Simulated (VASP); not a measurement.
Cu2W, 3 atoms in the cell. Symmetry: Fm-3m, No. 225, cubic system. Conventional cell: a = 5.787 Å, b = 5.787 Å, c = 5.787 Å, α = 90.00°, β = 90.00°, γ = 90.00°. Around Cu (site symmetry -43m) lie 4 W at 2.51 Å. Around W (site symmetry m-3m) lie 8 Cu at 2.51 Å. The cell was built by a generator and needn't be a form met in nature.

```yaml
Program: VASP 6.6.1
Task: relaxation of cell and atoms
Functional: PBE
Potentials_or_basis: VASP PAW PBE potentials, release 64 (Cu, W_sv)
Cutoff: 600 eV
k_mesh: 14 × 14 × 14
Occupations: gaussian, width 0.1 eV
Spin: no spin polarisation
Dipole_correction: no
Further_INCAR_settings: ALGO = Fast; EDIFF = 1e-07; IBRION = 2; EDIFFG = -0.01; NSW = 100; ISIF = 3
```

Potentials or basis: VASP PAW PBE potentials, release 64 (Cu, W_sv).

Launch:

```sh
$ cat potpaw_PBE.64/Cu/POTCAR potpaw_PBE.64/W_sv/POTCAR > POTCAR
$ mpirun -np 1 vasp_std > vasp.out
```

Hardware: 1 thread of Intel(R) Xeon(R) 6975P-C (Granite Rapids) (shared host).

Estimate the wall time of this run.

It took 4.4 min on 1 thread of Intel(R) Xeon(R) 6975P-C (Granite Rapids), with other jobs on the host, peak memory 0.32 GiB. Counts: scf iterations 58, k points 104, ion steps 3.
